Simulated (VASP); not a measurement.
Consider the following.

```yaml
crystal:
  lattice:
    - [-2.82425, 2.82425, 5.23640]
    - [2.82425, -2.82425, 5.23640]
    - [2.82425, 2.82425, -5.23640]
  atoms:
    - { symbol: Ga, position: [0.50000, 0.50000, 0.00000] }
    - { symbol: Ga, position: [0.25000, 0.75000, 0.50000] }
    - { symbol: Ag, position: [0.00000, 0.00000, 0.00000] }
    - { symbol: Ag, position: [0.75000, 0.25000, 0.50000] }
    - { symbol: S, position: [0.87500, 0.84307, 0.46807] }
    - { symbol: S, position: [0.15693, 0.62500, 0.03193] }
    - { symbol: S, position: [0.37500, 0.40693, 0.53193] }
    - { symbol: S, position: [0.59307, 0.12500, 0.96807] }
```

Calculation: PBEsol GGA, VASP's PBE PAW potentials (set 64) (plane waves; VASP). Run with 400 eV cut-off, Gaussian smearing of 0.050 eV, potentials Ga_d Ag S.

Question: Estimate the band gap (along the path) with the smallest direct gap where there is one.

Answer: 
* **band gap (along the path)**: 0.96 eV
* **smallest direct gap (along the path)**: 0.96 eV

Total energies compare only between runs with the same potentials, cut-off and functional.

The compound is AgGaS2 in the chalcopyrite structure. It was relaxed first.
